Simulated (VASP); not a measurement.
VASP runs on MoPt (space group P1) share one base input (LDA (Ceperley-Alder, Perdew-Zunger), plane waves, VASP's LDA PAW potentials (set 64)) and change the settings named in each case.

### POSCAR
```
MoPt
1
    4.4766100000     0.0000000000     0.0000000000
    0.0000000000     2.7337300000     0.0000000000
    0.0000000000     0.0000000000     4.9584000000
Mo Pt
2 2
Direct
  0.2600270000   0.0172100000   0.1601830000
  0.7498070000   0.0049300000   0.8433570000
  0.2410060000   0.4872050000   0.6448380000
  0.7491600000   0.4906550000   0.3516220000
```

**KPOINTS**
```
Automatic mesh
0
Gamma
4 7 4
0 0 0
```

**INCAR**
```
! general
SYSTEM  = MoPt
PREC    = Accurate
ENCUT   = 300
LREAL   = .FALSE.
LASPH   = .TRUE.

! electronic loop
EDIFF   = 1E-6
NELM    = 100
ALGO    = Normal
LMAXMIX = 6

! smearing
ISMEAR  = 0
SIGMA   = 0.272

! ions
ISIF    = 2

! output
LWAVE   = .FALSE.
LCHARG  = .FALSE.
```

POTCAR, in this order: Mo_sv Pt (LDA.64 set). Program: vasp_std.

```json
[
 {"change": "base run", "E(σ→0) (eV/atom)": "-10.1389", "pressure (GPa)": "-9.03", "largest force (eV/Å)": "1.568", "−TS (eV)": "-0.0912"},
 {"change": "GGA = PS, POTCAR Mo_sv Pt (PBE.64 set)", "E(σ→0) (eV/atom)": "-9.6955", "pressure (GPa)": "-4.76", "largest force (eV/Å)": "1.611", "−TS (eV)": "-0.0897"},
 {"change": "GGA_COMPAT = .FALSE., LNONCOLLINEAR = .TRUE., LSORBIT = .TRUE., MAGMOM = 0.0 0.0 0.0 0.0 0.0 0.0 0.0 0.0 0.0 0.0 0.0 0.0, program vasp_ncl", "E(σ→0) (eV/atom)": "?", "pressure (GPa)": "?", "largest force (eV/Å)": "?", "−TS (eV)": "?"},
 {"change": "KPOINTS 4×6×3 Γ-centred mesh", "E(σ→0) (eV/atom)": "?", "pressure (GPa)": "?", "largest force (eV/Å)": "?", "−TS (eV)": "?"}
]
```

Problem. Some entries are withheld; supply them.

Solution. 
- GGA_COMPAT = .FALSE., LNONCOLLINEAR = .TRUE., LSORBIT = .TRUE., MAGMOM = 0.0 0.0 0.0 0.0 0.0 0.0 0.0 0.0 0.0 0.0 0.0 0.0, program vasp_ncl, E(σ→0) (eV/atom): -10.3754
- GGA_COMPAT = .FALSE., LNONCOLLINEAR = .TRUE., LSORBIT = .TRUE., MAGMOM = 0.0 0.0 0.0 0.0 0.0 0.0 0.0 0.0 0.0 0.0 0.0 0.0, program vasp_ncl, pressure (GPa): -9.07
- GGA_COMPAT = .FALSE., LNONCOLLINEAR = .TRUE., LSORBIT = .TRUE., MAGMOM = 0.0 0.0 0.0 0.0 0.0 0.0 0.0 0.0 0.0 0.0 0.0 0.0, program vasp_ncl, largest force (eV/Å): 1.559
- GGA_COMPAT = .FALSE., LNONCOLLINEAR = .TRUE., LSORBIT = .TRUE., MAGMOM = 0.0 0.0 0.0 0.0 0.0 0.0 0.0 0.0 0.0 0.0 0.0 0.0, program vasp_ncl, −TS (eV): -0.0925
- KPOINTS 4×6×3 Γ-centred mesh, E(σ→0) (eV/atom): -10.1469
- KPOINTS 4×6×3 Γ-centred mesh, pressure (GPa): -9.29
- KPOINTS 4×6×3 Γ-centred mesh, largest force (eV/Å): 1.512
- KPOINTS 4×6×3 Γ-centred mesh, −TS (eV): -0.0881

Energies of different potentials or functionals have different zeros.

The structure comes from a computed database's MoPt entry; how it stands against other phases isn't given here. The cell was not relaxed at this level, its atoms were moved at random.
